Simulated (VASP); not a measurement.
Input:

```xyz
5
Lattice="3.9605 0.0000 0.0000 0.0000 3.9605 0.0000 0.0000 0.0000 3.9605" Properties=species:S:1:pos:R:3 pbc="T T T"
K      0.0000     0.0000     0.0000
Ta     1.9803     1.9803     1.9803
O      1.9803     0.0000     1.9803
O      0.0000     1.9803     1.9803
O      1.9803     1.9803     0.0000
```

These are LDA (Ceperley-Alder, Perdew-Zunger), VASP's LDA PAW potentials (set 64) (plane waves; VASP) values and carry that method's errors. Settings: 600 eV cut-off, 8×8×8 Γ-centred mesh, Gaussian smearing of 0.050 eV, potentials K_sv Ta_pv O.

Unless said otherwise, spin-orbit coupling is left out, though it shifts the bands of the heavy elements here.

Each row applies one change to this cell, which was relaxed at other settings and keeps the small stress of the first row; at a fixed cut-off the stress holds a Pulay part, so it need not integrate to ΔE exactly. Stress is in GPa, positive when the cell is compressed; gaps are those on the k-mesh, and 0.00 means metallic.

| change | ΔE (meV/atom) | σxx | σyy | σzz | largest shear component, with its sign (GPa) | largest force (eV/Å) | gap (eV) |
|---|---|---|---|---|---|---|---|
| none | 0.0 | -0.28 | -0.28 | -0.28 | 0.00 | 0.000 | 2.06 |
| atom 5 (O) moved by 0.020 Å along z | 0.6 | -0.27 | -0.27 | -0.15 | 0.00 | 0.277 | 2.06 |
| atom 5 (O) moved by -0.020 Å along z | 0.6 | -0.27 | -0.27 | -0.15 | 0.00 | 0.277 | 2.06 |
| atom 5 (O) moved by 0.040 Å along z | 2.2 | -0.21 | -0.21 | 0.25 | 0.00 | 0.562 | 2.07 |
| atom 5 (O) moved by -0.040 Å along z | 2.2 | -0.21 | -0.21 | 0.25 | 0.00 | 0.562 | 2.07 |

Failed runs are left out, and for metals the shear rows, which the mesh's noise covers.

The compound is KTaO3 in the cubic perovskite structure.
